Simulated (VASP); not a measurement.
Method: PBE GGA, VASP's PBE PAW potentials (set 64) (plane waves; VASP).

VASP ran on this input.

### POSCAR
```
Zr
1
    1.6144463434    -2.7963030387     0.0000000000
    1.6144463434     2.7963030387     0.0000000000
    0.0000000000    -0.0000000000     5.1733133976
Zr
2
Direct
  0.3333330000   0.6666670000   0.2403350143
  0.6666670000   0.3333330000   0.7500000000
```

KPOINTS:
```
Automatic mesh
0
Gamma
12 12 8
0 0 0
```

### INCAR
```
! general
SYSTEM  = Zr
PREC    = Accurate
ENCUT   = 480   ! plane-wave cut-off (eV)
LREAL   = .FALSE.   ! projection in real space or not
LASPH   = .TRUE.

! electronic loop
EDIFF   = 1E-7   ! SCF stop (eV)
NELM    = 100
ALGO    = Normal   ! blocked Davidson
LMAXMIX = 4   ! l cut-off of mixed one-centre charges

! smearing
ISMEAR  = 1   ! Methfessel-Paxton
SIGMA   = 0.1   ! width (eV)

! functional
GGA     = PE

! ions
ISIF    = 2   ! forces and stress, cell fixed

! output
LWAVE   = .FALSE.
LCHARG  = .FALSE.
```

POTCAR, in this order: Zr_sv (PBE.64 set). Program: vasp_std.

Question: What does the run give for the energy per atom (σ→0), largest force, band gap (on the k-mesh)?

Answer: 
```yaml
energy per atom (σ→0): -821.8 kJ/mol-atom
band gap (on the k-mesh): none (metal, semimetal or under 0.01 eV)
largest_force: 0.00345 Ha/bohr
```

OSZICAR:
```
...
DAV:   6    -0.171467850929E+02    0.60592E+00   -0.98160E-01  4336   0.873E+00    0.560E+00
DAV:   7    -0.170279563625E+02    0.11883E+00   -0.63299E-01  5984   0.613E+00    0.113E+00
DAV:   8    -0.170336786611E+02   -0.57223E-02   -0.39077E-02  5520   0.161E+00    0.328E-01
DAV:   9    -0.170341020936E+02   -0.42343E-03   -0.23164E-03  5008   0.537E-01    0.371E-02
DAV:  10    -0.170340408262E+02    0.61267E-04   -0.70134E-05  6112   0.626E-02    0.254E-02
DAV:  11    -0.170340401973E+02    0.62883E-06   -0.12666E-05  4904   0.447E-02    0.338E-03
DAV:  12    -0.170340402260E+02   -0.28719E-07   -0.35021E-07  4720   0.495E-03
   1 F= -.17034040E+02 E0= -.17034134E+02  d E =0.281251E-03
```

The compound is Zr in the hcp structure. This cell was strained or had an atom moved on purpose.
